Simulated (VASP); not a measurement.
Consider the following.

```
Li
1.0
    0.00000     2.95665     2.95665
    2.95665     0.00000     2.95665
    2.95665     2.95665     0.00000
Li
2
Direct
  0.73816   0.76184   0.77875
  0.50000   0.50000   0.50000
```

The numbers are results of PBE GGA, VASP's PBE PAW potentials (set 64) (plane waves; VASP), not measurements. Numerical set-up: 520 eV cut-off, 8×8×8 Γ-centred mesh, first-order Methfessel-Paxton smearing of 0.10 eV, potentials Li_sv.

Problem. The ions are relaxed. Which structure does the run end with?

Solution. 
```
Li
1.0
    0.00000     2.95665     2.95665
    2.95665     0.00000     2.95665
    2.95665     2.95665     0.00000
Li
2
Cartesian
  4.49361   4.45943   4.43543
  3.01803   2.98220   2.95621
```
Space group Fd-3m (227), at a tolerance of 0.03 Å.

Problem. How much energy does the relaxation gain?

Solution. The energy (σ→0) changes by -4.8 meV/atom, in 7 ionic steps.

```
step  E(σ→0) (eV)  max force (eV/Å)  pressure (GPa)  volume (Å³)
----  -----------  ----------------  --------------  -----------
1         -2.7717             0.148           -0.03        51.69
2         -2.7737             0.131           -0.03        51.69
3         -2.7782             0.082           -0.03        51.69
4         -2.7809             0.027           -0.02        51.69
5         -2.7810             0.022           -0.02        51.69
6         -2.7811             0.016           -0.02        51.69
7         -2.7812             0.004           -0.02        51.69
```

The structure was generated: Li was put into the diamond type (Fd-3m), which need not be its known phase. This run relaxes the ions in a fixed cell. At the start one atom was shifted off its ideal site, so Fd-3m wasn't imposed, and the energy gained is that of undoing the shift.
